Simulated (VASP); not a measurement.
# GdBi (zincblende type) (F-43m) in VASP: notebook

Runs on GdBi (zincblende type). Level: LDA. Tasks: single point.

All numbers are computed with VASP 6.6.1; they aren't measurements. Logs are shortened: lines on timing, memory, paths and dates and some standing lists are left out, and cuts for length are marked.

**1. The cell of the first run**

Symmetry: F-43m, No. 216, cubic system. The conventional cell has a = 5.876 Å, b = 5.876 Å, c = 5.876 Å, α = 90.00°, β = 90.00°, γ = 90.00°. Gd (site symmetry -43m) has 4 Bi at 2.54 Å within 3.4 Å. Within 3.4 Å of Bi (site symmetry -43m) lie 4 Gd at 2.54 Å.

**2. Single point, LDA, collinear spin, ferromagnetic start (25.36 Å³/atom)**

File INCAR:

```
ALGO = Normal
EDIFF = 1E-6
ENCUT = 520
GGA = CA
ISIF = 2
ISMEAR = -1
ISPIN = 2
LASPH = T
LCHARG = F
LMAXMIX = 6
LORBIT = 11
LREAL = F
LWAVE = F
MAGMOM = 7 0
NBANDS = 28
NELM = 150
PREC = Accurate
SIGMA = 0.05
```

File KPOINTS:

```
k-points
0
Gamma
  11 11 11
```

File POSCAR:

```
GdBi
1.0
    0.0000000000      2.9378706077      2.9378706077
    2.9378706077      0.0000000000      2.9378706077
    2.9378706077      2.9378706077      0.0000000000
Gd Bi
1 1
Direct
    0.0000000000      0.0000000000      0.0000000000
    0.2500000000      0.2500000000      0.2500000000
```

Potentials or basis: VASP PAW PBE potentials, release 64 (Gd, Bi_d).

The run is started by

```sh
cat potpaw_PBE.64/Gd/POTCAR potpaw_PBE.64/Bi_d/POTCAR > POTCAR
mpirun -np 1 vasp_std > vasp.out
```

OUTCAR:

```text
EDIFF = 1E-6
   ENCUT = 520
   GGA = CA
   ISIF = 2
   ISMEAR = -1
   ISPIN = 2
   LASPH = T
   LORBIT = 11
   LREAL = F
   NELM = 150
   PREC = Accurate

 ion  position               nearest neighbor table
   1  0.000  0.000  0.000-   2 2.54   2 2.54   2 2.54   2 2.54
   2  0.250  0.250  0.250-   1 2.54   1 2.54   1 2.54   1 2.54

  LATTYP: Found a face centered cubic cell.
 ALAT       =     5.8757412154

  Lattice vectors:

 A1 = (   0.0000000000,   2.9378706077,   2.9378706077)
 A2 = (   2.9378706077,   0.0000000000,   2.9378706077)
 A3 = (   2.9378706077,   2.9378706077,   0.0000000000)

Analysis of symmetry for initial positions (statically):
=====================================================================
 Subroutine PRICEL returns:
 Original cell was already a primitive cell.

 Routine SETGRP: Setting up the symmetry group for a
 face centered cubic supercell.

 Subroutine GETGRP returns: Found 24 space group operations
 (whereof 24 operations were pure point group operations)
 out of a pool of 48 trial point group operations.

The static configuration has the point symmetry T_d .

Analysis of symmetry for dynamics (positions and initial velocities):
=====================================================================
 Subroutine PRICEL returns:
 Original cell was already a primitive cell.

 Routine SETGRP: Setting up the symmetry group for a
 face centered cubic supercell.

 Subroutine GETGRP returns: Found 24 space group operations
 (whereof 24 operations were pure point group operations)
 out of a pool of 48 trial point group operations.

The dynamic configuration has the point symmetry T_d .

Analysis of structural, dynamic, and magnetic symmetry:
=====================================================================
 Subroutine PRICEL returns:
 Original cell was already a primitive cell.

 Routine SETGRP: Setting up the symmetry group for a
 face centered cubic supercell.

 Subroutine GETGRP returns: Found 24 space group operations
 (whereof 24 operations were pure point group operations)
 out of a pool of 48 trial point group operations.

The overall configuration has the point symmetry T_d .

 Subroutine INISYM returns: Found 24 space group operations
 (whereof 24 operations are pure point group operations),
 and found     1 'primitive' translations

----------------------------------------------------------------------------------------

                                     Primitive cell

  volume of cell :      50.7140

  direct lattice vectors                    reciprocal lattice vectors
     0.000000000  2.937870608  2.937870608    -0.170191294  0.170191294  0.170191294
     2.937870608  0.000000000  2.937870608     0.170191294 -0.170191294  0.170191294
     2.937870608  2.937870608  0.000000000     0.170191294  0.170191294 -0.170191294

  length of vectors
     4.154776458  4.154776458  4.154776458     0.294779968  0.294779968  0.294779968

  position of ions in fractional coordinates (direct lattice)
     0.000000000  0.000000000  0.000000000
     0.250000000  0.250000000  0.250000000

  ion indices of the primitive-cell ions
   primitive index   ion index
                 1           1
                 2           2

----------------------------------------------------------------------------------------

 KPOINTS: k-points

Automatic generation of k-mesh.
 Grid dimensions read from file:
 generate k-points for:   11   11   11

 Generating k-lattice:

  Cartesian coordinates                     Fractional coordinates (reciprocal lattice)
    -0.015471936  0.015471936  0.015471936     0.090909091  0.000000000  0.000000000
     0.015471936 -0.015471936  0.015471936     0.000000000  0.090909091  0.000000000
     0.015471936  0.015471936 -0.015471936     0.000000000  0.000000000  0.090909091

  Length of vectors
     0.026798179  0.026798179  0.026798179

  Shift w.r.t. Gamma in fractional coordinates (k-lattice)
     0.000000000  0.000000000  0.000000000

 Subroutine IBZKPT returns following result:
 ===========================================

 Found     56 irreducible k-points:

 Following reciprocal coordinates:
            Coordinates               Weight
  0.000000  0.000000  0.000000      1.000000
  0.090909  0.000000  0.000000      8.000000
  0.181818  0.000000  0.000000      8.000000
  0.272727  0.000000  0.000000      8.000000
  0.363636  0.000000  0.000000      8.000000
  0.454545  0.000000  0.000000      8.000000
[... 16 lines left out ...]
 -0.272727  0.181818  0.000000     24.000000
 -0.181818  0.181818  0.000000     12.000000
 [... further k-points ...]
   k-points           NKPTS =     56   k-points in BZ     NKDIM =     56   number of bands    NBANDS=     28
   number of dos      NEDOS =    301   number of ions     NIONS =      2
   total plane-waves  NPLWV =  32768
   dimension x,y,z NGX =    32 NGY =   32 NGZ =   32
   dimension x,y,z NGXF=    64 NGYF=   64 NGZF=   64
   ions per type =               1   1
   NGX,Y,Z   is equivalent  to a cutoff of  12.80, 12.80, 12.80 a.u.
   NGXF,Y,Z  is equivalent  to a cutoff of  25.61, 25.61, 25.61 a.u.
 SYSTEM =  unknown system
   PREC   = accura    normal or accurate (medium, high low for compatibility)
   ISTART =      0    job   : 0-new  1-cont  2-samecut
   ICHARG =      2    charge: 1-file 2-atom 10-const
   ISPIN  =      2    spin polarized calculation?
   LNONCOLLINEAR =      F non collinear calculations
   LSORBIT =      F    spin-orbit coupling
   LASPH  =      T    aspherical Exc in radial PAW
   ENCUT  =  520.0 eV  38.22 Ry    6.18 a.u.   7.73  7.73  7.73*2*pi/ulx,y,z
   NELM   =    150;   NELMIN=  2; NELMDL= -5     # of ELM steps
   EDIFF  = 0.1E-05   stopping-criterion for ELM
   LREAL  =      F    real-space projection
   EDIFFG = 0.1E-04   stopping-criterion for IOM
   NSW    =      0    number of steps for IOM
   IBRION =     -1    ionic relax: 0-MD 1-quasi-New 2-CG
   NFREE  =      0    steps in history (QN), initial steepest desc. (CG)
   ISIF   =      2    stress and relaxation
   ISYM   =      2    0-nonsym 1-usesym 2-fastsym
   POTIM  = 0.5000    time-step for ionic-motion
   TEBEG  =    0.0;   TEEND  =   0.0 temperature during run
   PSTRESS=    0.0 pullay stress
   NELECT =      33.0000    total number of electrons
   NUPDOWN=      -1.0000    fix difference up-down
   EMIN   =  10.00;   EMAX   =-10.00  energy-range for DOS
   EFERMI =   0.00;   METHOD = LEGACY
   ISMEAR =    -1;   SIGMA  =   0.05  broadening in eV -4-tet -1-fermi 0-gaus
   EFERMI_NEDOS =   21; number of points for ismear=-14 and -15
   IALGO  =     38    algorithm
   IMIX   =      4    mixing-type and parameters
     AMIX     =   0.40;   BMIX     =  1.00
     AMIX_MAG =   1.60;   BMIX_MAG =  1.00
  volume/ion in A,a.u.               =      25.36       171.12
  Fermi-wavevector in a.u.,A,eV,Ry     =   1.418633  2.680828 27.382003  2.012520
  Thomas-Fermi vector in A             =   2.539738
   LORBIT       =     11    0 simple, 1 ext, 2 COOP (PROOUT), +10 PAW based schemes
   GGA     = CA    functional components
   LHFCALC =     F    Hartree Fock is set to
   AEXX    =    0.0000 exact exchange contribution
   IVDW    =     0    specifies the selected vdW correction
   LEPSILON=     F    determine dielectric tensor
   LRPA    =     F    only Hartree local field effects (RPA)
 spin polarized calculation
  energy-cutoff  :      520.00
  volume of cell :       50.71
 maximum number of plane-waves:      1387
   NGX = 15   NGY = 15   NGZ = 15

 number of electron      32.9999996 magnetization       7.0010515

 Free energy of the ion-electron system (eV)
  ---------------------------------------------------
  ext. energy  EPLUGINS =         0.00000000
  ---------------------------------------------------
  free energy    TOTEN  =       -13.25225494 eV

  energy without entropy =      -13.24991648  energy(sigma->0) =      -13.25108571

 E-fermi :   6.4803     XC(G=0): -11.1748

 val. band max:        6.4581924588   @ k =   0.4545   0.4545   0.0000
 cond. band min:       6.4960088915   @ k =  -0.4545   0.4545   0.0000
 fundamental gap:      0.0378164327
 Fermi energy:         6.4802833214

 spin component 1

 k-point     1 :       0.0000    0.0000    0.0000
  band No.  band energies     occupation
      1     -37.7718      1.00000
      2     -17.1831      1.00000
      3     -17.1831      1.00000
      4     -17.1831      1.00000
      5     -15.9506      1.00000
      6     -15.9506      1.00000
[... 20 lines left out ...]
     27      16.5332      0.00000
     28      18.4988      0.00000
[... 683 lines left out ...]
 k-point    24 :      -0.1818    0.1818    0.0000
  band No.  band energies     occupation
      1     -37.7615      1.00000
      2     -17.0965      1.00000
      3     -17.0334      1.00000
      4     -16.8424      1.00000
      5     -15.9606      1.00000
      6     -15.9470      1.00000
[... 20 lines left out ...]
     27      15.5111      0.00000
     28      16.7766      0.00000

 [... further k-points ...]

 spin component 2

 k-point     1 :       0.0000    0.0000    0.0000
  band No.  band energies     occupation
      1     -34.9958      1.00000
      2     -16.6658      1.00000
      3     -16.6658      1.00000
      4     -16.6658      1.00000
      5     -15.9526      1.00000
      6     -15.9526      1.00000
[... 20 lines left out ...]
     27      16.6950      0.00000
     28      19.3287      0.00000
[... 683 lines left out ...]
 k-point    24 :      -0.1818    0.1818    0.0000
  band No.  band energies     occupation
      1     -34.9820      1.00000
      2     -16.5920      1.00000
      3     -16.5420      1.00000
      4     -16.3644      1.00000
      5     -15.9606      1.00000
      6     -15.9484      1.00000
[... 20 lines left out ...]
     27      16.3401      0.00000
     28      17.1146      0.00000

 [... further k-points ...]

------------------------ aborting loop because EDIFF is reached ----------------------------------------

  FORCE on cell =-STRESS in cart. coord.  units (eV):
  Direction    XX          YY          ZZ          XY          YZ          ZX
  --------------------------------------------------------------------------------------
  -------------------------------------------------------------------------------------
  Total       16.7907001     16.7907001     16.7907001      0.0000000      0.0000000     -0.0000000
  in kB      530.4584823    530.4584823    530.4584823      0.0000000      0.0000000     -0.0000000
  external PRESSURE =     530.4584823 kB  Pullay stress =       0.0000000 kB

 VOLUME and BASIS-vectors are now :
 -----------------------------------------------------------------------------
  energy-cutoff  :      520.00
  volume of cell :       50.71
      direct lattice vectors                 reciprocal lattice vectors
     0.000000000  2.937870608  2.937870608    -0.170191294  0.170191294  0.170191294
     2.937870608  0.000000000  2.937870608     0.170191294 -0.170191294  0.170191294
     2.937870608  2.937870608  0.000000000     0.170191294  0.170191294 -0.170191294

 POSITION                                       TOTAL-FORCE (eV/Angst)
 -----------------------------------------------------------------------------------
      0.00000      0.00000      0.00000         0.000000     -0.000000     -0.000000
      1.46894      1.46894      1.46894        -0.000000      0.000000      0.000000
 -----------------------------------------------------------------------------------
    total drift:                               -0.000000     -0.000000     -0.000000

  FREE ENERGIE OF THE ION-ELECTRON SYSTEM (eV)
  ---------------------------------------------------
  free  energy   TOTEN  =       -13.2522549353 eV

  energy  without entropy=      -13.2499164820  energy(sigma->0) =      -13.25108571

 total charge

# of ion       s       p       d       f       tot
--------------------------------------------------
    1        2.064   5.610   0.925   7.072  15.670
    2        1.493   2.134   9.931   0.000  13.558
--------------------------------------------------
tot          3.557   7.743  10.856   7.072  29.228

 magnetization (x)

# of ion       s       p       d       f       tot
--------------------------------------------------
    1        0.003  -0.050   0.105   6.683   6.741
    2       -0.008  -0.029   0.011   0.000  -0.025
--------------------------------------------------
tot         -0.005  -0.078   0.116   6.683   6.716
```

Run time: 2.1 min. Hardware: 1 thread of Intel Xeon 6975P-C (Granite Rapids), shared host; peak memory 0.26 GiB.

Results:

| Quantity | Value |
| --- | --- |
| Free energy | -13.2523 eV |
| Pressure | 53.0 GPa |
| Band gap on the k mesh | zero (filled and empty bands touch) |
| Net moment | 7.00 μB per cell |
| Site moments | Gd +6.74; Bi -0.03 μB |
| Valence electrons inside the program's atomic spheres | Gd 15.67; Bi 13.56 |

Caveat: the cell stands under pressure; the PAW data sets were made with another functional, which shifts forces and pressure a little; spin-orbit coupling is left out, which moves the levels of the heavy elements; semilocal functionals describe open f shells poorly, which spoils levels, moments and volumes.

**3. Single point, LDA, collinear spin, ferromagnetic start (25.36 Å³/atom)**

File INCAR:

```
SYSTEM = GdBi
PREC = Accurate
ENCUT = 520
EDIFF = 1E-6
ISMEAR = -1
SIGMA = 0.05
LREAL = .False.
LASPH = .True.
NELM = 150
ALGO = Normal
ISIF = 2
LWAVE = .False.
LCHARG = .True.
ISPIN = 2
MAGMOM = 7 0
LORBIT = 11
LMAXMIX = 6
GGA = CA
LELF = .True.
LVHAR = .True.
NBANDS = 28
```

File KPOINTS:

```
Automatic mesh
0
Gamma
  11 11 11
  0 0 0
```

POSCAR is that of step 2.

Potentials or basis: VASP PAW PBE potentials, release 64 (Gd, Bi_d).

The run is started by

```sh
cat potpaw_PBE.64/Gd/POTCAR potpaw_PBE.64/Bi_d/POTCAR > POTCAR
mpirun -np 1 vasp_std > vasp.out
```

Run time: 2.1 min. Hardware: 1 thread of Intel Xeon 6975P-C (Granite Rapids), shared host; peak memory 0.26 GiB.

The run converged. Its results:

* Free energy: -13.2523 eV
* Pressure: 53.0 GPa
* Band gap on the k mesh: zero (filled and empty bands touch)
* Net moment: 7.00 μB per cell
* Site moments: Gd +6.74; Bi -0.03 μB
* Valence electrons inside the program's atomic spheres: Gd 15.67; Bi 13.56

Levels at points of the mesh, in eV from the Fermi level:
Spin up:
```tsv
k point	band 16	band 17	band 18	band 19	band 20	band 21	band 22	band 23	band 24	band 25
(0.00, 0.00, 0.00)	-3.76	-3.76	-2.25	-2.25	-2.25	2.30	2.30	2.96	7.54	7.54
```
Spin down:
```
           k point  band 9  band 10  band 11  band 12  band 13  band 14  band 15  band 16  band 17  band 18
(0.00, 0.00, 0.00)  -19.27   -11.88    -2.13    -2.13    -2.13     0.31     0.94     0.94     0.94     0.96
```

Caveat: the cell stands under pressure; the PAW data sets were made with another functional, which shifts forces and pressure a little; spin-orbit coupling is left out, which moves the levels of the heavy elements; semilocal functionals describe open f shells poorly, which spoils levels, moments and volumes. The state reached can hang on the start; a lower one may exist.
